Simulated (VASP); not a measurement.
A convergence study with VASP on SiC (wurtzite): one setting is varied, all else stays as given below, so the limit is that of these other settings. ε∞ is the independent-particle value.

```
CSi
1.0
    1.54000    -2.66736     0.00000
    1.54000     2.66736     0.00000
    0.00000     0.00000     5.05000
Si C
2 2
Cartesian
  1.54000  -0.88912   2.52500
  1.54000   0.88912   0.00000
  1.54000  -0.88912   4.41875
  1.54000   0.88912   1.89375
```

Calculation: PBE GGA, VASP's PBE PAW potentials (set 64) (plane waves; VASP 6.6.1). The tightest run used: 700 eV cut-off, 7×7×4 Γ-centred mesh, Gaussian smearing of 0.050 eV, potentials Si C.

```
setting      mean ε∞  bands
-----------  -------  -----
NBANDS = 9      3.51      9
NBANDS = 10     4.98     10
NBANDS = 12     6.46     12
```

Problem. These are the cheaper rows. Estimate the results at NBANDS = 136, and how far the last row shown lies from them.

Solution. 
```
quantity  tightest run  last row shown is off by
--------  ------------  ------------------------
mean ε∞           7.40                     -0.94
```

The compound is SiC in the wurtzite structure, the rare 2H polytype. The cell was not relaxed at this level.
